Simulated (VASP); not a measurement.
These are revPBE GGA, VASP's PBE PAW potentials (set 64) (plane waves; VASP 6.6.1) values and carry that method's errors.

VASP ran on this input.

INCAR:
```
# general
SYSTEM  = Pt3Ti
PREC    = Accurate
ENCUT   = 520
LREAL   = F   # projection in real space or not
LASPH   = T
ICHARG  = 11

# electronic loop
EDIFF   = 1E-7   # SCF stop (eV)
NELM    = 100   # most electronic steps
ALGO    = Normal   # blocked Davidson
LMAXMIX = 6   # l cut-off of mixed one-centre charges

# smearing
ISMEAR  = 0   # Gaussian
SIGMA   = 0.05   # width (eV)

# functional
GGA     = RE

# output
LWAVE   = F
LCHARG  = F
LORBIT  = 11   # lm-projected
```

KPOINTS:
```
k-points along high-symmetry lines
15
Line-mode
Reciprocal
  0.000000   0.000000   0.000000 ! GAMMA
  0.000000   0.500000   0.000000 ! X

  0.000000   0.500000   0.000000 ! X
  0.500000   0.500000   0.000000 ! M

  0.500000   0.500000   0.000000 ! M
  0.000000   0.000000   0.000000 ! GAMMA

  0.000000   0.000000   0.000000 ! GAMMA
  0.500000   0.500000   0.500000 ! R

  0.500000   0.500000   0.500000 ! R
  0.000000   0.500000   0.000000 ! X

  0.500000   0.500000   0.500000 ! R
  0.500000   0.500000   0.000000 ! M
```

POSCAR:
```
Pt3Ti
1
    3.9634903847     0.0000000000     0.0000000000
    0.0000000000     3.9634903847     0.0000000000
    0.0000000000     0.0000000000     3.9634903847
Ti Pt
1 3
Direct
  0.0000000000   0.0000000000   0.0000000000
  0.0000000000   0.5000000000   0.5000000000
  0.5000000000   0.0000000000   0.5000000000
  0.5000000000   0.5000000000   0.0000000000
```

POTCAR, in this order: Ti_sv Pt (PBE.64 set). Program: vasp_std. Read from the step before: CHGCAR.

What VASP printed:

### OSZICAR
```
       N       E                     dE             d eps       ncg     rms          rms(c)
DAV:   1     0.374629154118E+03    0.37463E+03   -0.21679E+04  4500   0.182E+03
DAV:   2     0.689932364483E+01   -0.36773E+03   -0.36048E+03  4896   0.448E+02
DAV:   3    -0.241566636587E+02   -0.31056E+02   -0.29755E+02  7222   0.106E+02
DAV:   4    -0.253340616617E+02   -0.11774E+01   -0.11335E+01  5098   0.200E+01
DAV:   5    -0.253855773337E+02   -0.51516E-01   -0.51228E-01  6666   0.412E+00
DAV:   6    -0.253866553056E+02   -0.10780E-02   -0.10716E-02  5719   0.508E-01
DAV:   7    -0.253866843030E+02   -0.28997E-04   -0.28972E-04  6798   0.743E-02
DAV:   8    -0.253866850044E+02   -0.70138E-06   -0.70124E-06  5557   0.847E-03
DAV:   9    -0.253866850315E+02   -0.27103E-07   -0.26738E-07  4253   0.120E-03
   1 F= -.25386685E+02 E0= -.25381540E+02  d E =-.102909E-01
```

**OUTCAR**
```
 val. band max:       11.0343361477   @ k =   0.0000   0.3929   0.0000

 cond. band min:      11.0443498537   @ k =   0.0000   0.0000   0.0000



 k-point     1 :       0.0000    0.0000    0.0000
  band No.  band energies     occupation
      1     -47.3361      2.00000
      2     -23.4858      2.00000
      3     -23.4858      2.00000
      4     -23.4858      2.00000
      5       1.3236      2.00000
      6       4.1446      2.00000
      7       4.4646      2.00000
      8       4.4646      2.00000
      9       4.7731      2.00000
     10       4.7731      2.00000
     11       4.7731      2.00000
     12       7.6592      2.00000
     13       7.6592      2.00000
     14       7.6592      2.00000
     15       9.4483      2.00000
     16       9.4483      2.00000
     17      10.5013      2.00000
     18      11.0443      0.83224
     19      11.0444      0.83224
     20      11.0444      0.83224
     21      12.3220      0.00000
     22      12.3220      0.00000
     23      12.6609      0.00000
     24      12.6609      0.00000
     25      12.6613      0.00000

 k-point     2 :       0.0000    0.0357    0.0000
  band No.  band energies     occupation
      1     -47.3360      2.00000
      2     -23.4860      2.00000
      3     -23.4858      2.00000
      4     -23.4858      2.00000
      5       1.3398      2.00000
      6       4.1548      2.00000
      7       4.4702      2.00000
      8       4.4780      2.00000
      9       4.7790      2.00000
     10       4.7828      2.00000
     11       4.7828      2.00000
     12       7.6495      2.00000
     13       7.6641      2.00000
     14       7.6641      2.00000
     15       9.4348      2.00000
     16       9.4504      2.00000
     17      10.4873      2.00000
     18      10.9637      1.96145
     19      10.9637      1.96145
     20      11.0444      0.83100
     21      12.2705      0.00000
     22      12.3145      0.00000
     23      12.5372      0.00000
     24      12.5373      0.00000
...
```

The density is held fixed in this step, so its total energy and stress have no physical meaning. Unless said otherwise, spin-orbit coupling is left out, though it shifts the bands of the heavy elements here.

The compound is Pt3Ti in the L1_2 structure. It was relaxed first.
